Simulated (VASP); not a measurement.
# LaSi (Pm-3m) in VASP: notebook, part 2 of 2

VASP 6.6.1. The steps go on from the part before.

### 5 Single point, PBE

This run uses another cell than the first one, of 24.50 Å³/atom.

File INCAR:

```
PREC = Accurate
ENCUT = 500
EDIFF = 1E-6
ISMEAR = 0
SIGMA = 0.05
LREAL = False
LASPH = True
NELM = 200
ALGO = Normal
ISIF = 2
LWAVE = False
LCHARG = True
GGA = PE
LELF = True
LVHAR = True
NBANDS = 14
GGA_COMPAT = False
LMAXMIX = 6
```

File KPOINTS:

```
Automatic mesh
0
Gamma
  6 6 6
```

File POSCAR:

```
LaSi
1.0
    3.6593057100      0.0000000000      0.0000000000
    0.0000000000      3.6593057100      0.0000000000
    0.0000000000      0.0000000000      3.6593057100
La Si
1 1
Direct
    0.0000000000      0.0000000000      0.0000000000
    0.5000000000      0.5000000000      0.5000000000
```

Potentials or basis: VASP PAW PBE potentials, release 64 (La, Si).

On the command line:

```console
> cat potpaw_PBE.64/La/POTCAR potpaw_PBE.64/Si/POTCAR > POTCAR
> mpirun -np 1 vasp_std > vasp.out
```

OUTCAR:

```text
PREC = Accurate
   ENCUT = 500
   EDIFF = 1E-6
   ISMEAR = 0
   LREAL = False
   LASPH = True
   NELM = 200
   ISIF = 2
   GGA = PE

 ion  position               nearest neighbor table
   1  0.000  0.000  0.000-   2 3.17   2 3.17   2 3.17   2 3.17   2 3.17   2 3.17   2 3.17   2 3.17

   2  0.500  0.500  0.500-   1 3.17   1 3.17   1 3.17   1 3.17   1 3.17   1 3.17   1 3.17   1 3.17

  LATTYP: Found a simple cubic cell.
 ALAT       =     3.6593057100

  Lattice vectors:

 A1 = (   3.6593057100,   0.0000000000,   0.0000000000)
 A2 = (   0.0000000000,   3.6593057100,   0.0000000000)
 A3 = (   0.0000000000,   0.0000000000,   3.6593057100)

Analysis of symmetry for initial positions (statically):
=====================================================================
 Subroutine PRICEL returns:
 Original cell was already a primitive cell.

 Routine SETGRP: Setting up the symmetry group for a
 simple cubic supercell.

 Subroutine GETGRP returns: Found 48 space group operations
 (whereof 48 operations were pure point group operations)
 out of a pool of 48 trial point group operations.

The static configuration has the point symmetry O_h .
[... 170 lines left out ...]
      5       0.1859      2.00000
      6       7.6683      2.00000
      7       7.6683      2.00000
      8       9.7374      0.00000
      9       9.7374      0.00000
     10       9.7374      0.00000
     11      11.0166      0.00000
     12      11.0166      0.00000
     13      11.0166      0.00000
     14      11.3230      0.00000
[... 309 lines left out ...]
      1     -23.5534      2.00000
      2      -7.8641      2.00000
      3      -7.8641      2.00000
      4      -7.8641      2.00000
      5       3.2833      2.00000
      6       5.0726      2.00000
      7       5.0726      2.00000
      8       5.0726      2.00000
      9      11.0598      0.00000
     10      11.0598      0.00000
     11      11.0598      0.00000
     12      11.3756      0.00000
     13      11.3756      0.00000
     14      11.3756      0.00000

------------------------ aborting loop because EDIFF is reached ----------------------------------------

  FORCE on cell =-STRESS in cart. coord.  units (eV):
  Direction    XX          YY          ZZ          XY          YZ          ZX
  --------------------------------------------------------------------------------------
  -------------------------------------------------------------------------------------
  Total        0.9203082      0.9203082      0.9203082     -0.0000000     -0.0000000      0.0000000
  in kB       30.0917749     30.0917749     30.0917749     -0.0000000     -0.0000000      0.0000000
  external PRESSURE =      30.0917749 kB  Pullay stress =       0.0000000 kB

 VOLUME and BASIS-vectors are now :
 -----------------------------------------------------------------------------
  energy-cutoff  :      500.00
  volume of cell :       49.00
      direct lattice vectors                 reciprocal lattice vectors
     3.659305710  0.000000000  0.000000000     0.273275883  0.000000000  0.000000000
     0.000000000  3.659305710  0.000000000     0.000000000  0.273275883  0.000000000
     0.000000000  0.000000000  3.659305710     0.000000000  0.000000000  0.273275883

 POSITION                                       TOTAL-FORCE (eV/Angst)
 -----------------------------------------------------------------------------------
      0.00000      0.00000      0.00000         0.000000      0.000000      0.000000
      1.82965      1.82965      1.82965         0.000000      0.000000      0.000000
 -----------------------------------------------------------------------------------
    total drift:                               -0.000000      0.000000     -0.000000

  FREE ENERGIE OF THE ION-ELECTRON SYSTEM (eV)
  ---------------------------------------------------
  free  energy   TOTEN  =       -11.1410754588 eV

  energy  without entropy=      -11.1366269867  energy(sigma->0) =      -11.13885122
```

Run time: 17 s. Hardware: 1 thread of Intel Xeon 8481C, shared host; peak memory 0.17 GiB.

What came out:

| Property | Result |
| --- | --- |
| Free energy | -11.1411 eV |
| Pressure | 3.0 GPa |
| Band gap on the k mesh | zero (an odd number of electrons rules out a gap without spin polarisation) |

Levels at points of the mesh, in eV from the Fermi level:
| k point | band 4 | band 5 | band 6 | band 7 | band 8 | band 9 | band 10 | band 11 | band 12 | band 13 |
| --- | --- | --- | --- | --- | --- | --- | --- | --- | --- | --- |
| (0.00, 0.00, 0.00) | -15.96 | -8.59 | -1.11 | -1.11 | 0.96 | 0.96 | 0.96 | 2.24 | 2.24 | 2.24 |
| (0.50, 0.00, 0.00) | -15.85 | -6.41 | -3.91 | -0.32 | -0.32 | 0.04 | 1.48 | 2.11 | 2.23 | 2.23 |
| (0.50, 0.50, 0.00) | -15.74 | -7.28 | -1.28 | -1.28 | -0.22 | 1.07 | 1.98 | 1.98 | 2.20 | 2.20 |
| (0.50, 0.50, 0.50) | -16.64 | -5.49 | -3.70 | -3.70 | -3.70 | 2.29 | 2.29 | 2.29 | 2.60 | 2.60 |

Caveat: the cell stands under pressure; spin-orbit coupling is left out, which moves the levels of the heavy elements; an odd number of electrons without spin polarisation forces a metal; a magnetic or distorted state may lie lower.

### 6 Single point, r2SCAN

This run uses another cell than the first one, of 25.97 Å³/atom.

File POSCAR:

```
LaSi
1.0
    3.7312239563      0.0000000000      0.0000000000
    0.0000000000      3.7312239563      0.0000000000
    0.0000000000      0.0000000000      3.7312239563
La Si
1 1
Direct
    0.0000000000      0.0000000000      0.0000000000
    0.5000000000      0.5000000000      0.5000000000
```

File INCAR.step1:

```
SYSTEM = LaSi
ALGO = Normal
EDIFF = 1E-5
ENCUT = 550
GGA = PE
GGA_COMPAT = .FALSE.
ISMEAR = 0
LASPH = .TRUE.
LCHARG = .FALSE.
LMAXMIX = 6
LREAL = .FALSE.
LWAVE = .TRUE.
NBANDS = 14
NELM = 200
PREC = Accurate
SIGMA = 0.05
```

File INCAR.step2:

```
SYSTEM = LaSi
ALGO = Normal
EDIFF = 1E-6
ENCUT = 550
GGA_COMPAT = .FALSE.
ISIF = 2
ISMEAR = 0
ISTART = 1
LASPH = .TRUE.
LCHARG = .FALSE.
LMAXMIX = 6
LMIXTAU = .TRUE.
LREAL = .FALSE.
LWAVE = .FALSE.
METAGGA = R2SCAN
NBANDS = 14
NELM = 200
PREC = Accurate
SIGMA = 0.05
```

File KPOINTS:

```
k-points
0
G
  10 10 10
  0 0 0
```

Potentials or basis: VASP PAW PBE potentials, release 64 (La, Si).

On the command line:

```console
> cat potpaw_PBE.64/La/POTCAR potpaw_PBE.64/Si/POTCAR > POTCAR
> cp INCAR.step1 INCAR
> mpirun -np 1 vasp_std > vasp.out
> cp INCAR.step2 INCAR
> mpirun -np 1 vasp_std > vasp.out
```

Run time: 3.6 min. Hardware: 1 thread of Intel Xeon 8481C, shared host; peak memory 0.22 GiB.

The run converged. Its results:

```yaml
Free_energy: -39.4394 eV
Pressure: -0.1 GPa
Band_gap_on_the_k_mesh: zero (an odd number of electrons rules out a gap without spin polarisation)
```

Levels at points of the mesh, in eV from the Fermi level:
```csv
k point,band 3,band 4,band 5,band 6,band 7,band 8,band 9,band 10,band 11,band 12
"(0.00, 0.00, 0.00)",-16.99,-16.99,-8.93,-0.92,-0.92,0.90,0.90,0.90,2.34,2.34
"(0.50, 0.00, 0.00)",-16.89,-16.89,-6.89,-3.99,-0.36,-0.36,0.24,1.62,2.21,2.32
"(0.50, 0.50, 0.00)",-17.70,-16.81,-7.54,-1.53,-1.53,-0.05,1.09,2.02,2.02,2.29
"(0.50, 0.50, 0.50)",-17.55,-17.55,-5.79,-3.76,-3.76,-3.76,2.37,2.37,2.37,2.67
```

Caveat: the PAW data sets were made with another functional, which shifts forces and pressure a little; spin-orbit coupling is left out, which moves the levels of the heavy elements; an odd number of electrons without spin polarisation forces a metal; a magnetic or distorted state may lie lower.

### 7 Summary

```csv
level,cell,k mesh,cutoff (eV),gap on the mesh (eV),pressure (GPa)
PBE,"a = 3.684 Å, 2 atoms",6 × 6 × 6,500,none,1.6
r2SCAN,"a = 3.717 Å, 2 atoms",10 × 10 × 10,550,none,0.6
r2SCAN,"a = 3.681 Å, 2 atoms",10 × 10 × 10,550,none,2.6
PBE,"a = 3.659 Å, 2 atoms",6 × 6 × 6,500,none,3.0
r2SCAN,"a = 3.731 Å, 2 atoms",10 × 10 × 10,550,none,-0.1
```

Alike in all rows: task single point; potentials or basis VASP PAW PBE potentials, release 64 (La, Si); no spin polarisation; smearing gaussian 0.05 eV.

Caveats: spin-orbit coupling is left out, which moves the levels of the heavy elements; an odd number of electrons without spin polarisation forces a metal; a magnetic or distorted state may lie lower; the PAW data sets were made with another functional, which shifts forces and pressure a little (at least some runs); the cell stands under pressure (at least some runs).

Total energies depend on the potentials used, so only differences within one code and one set of settings carry meaning.
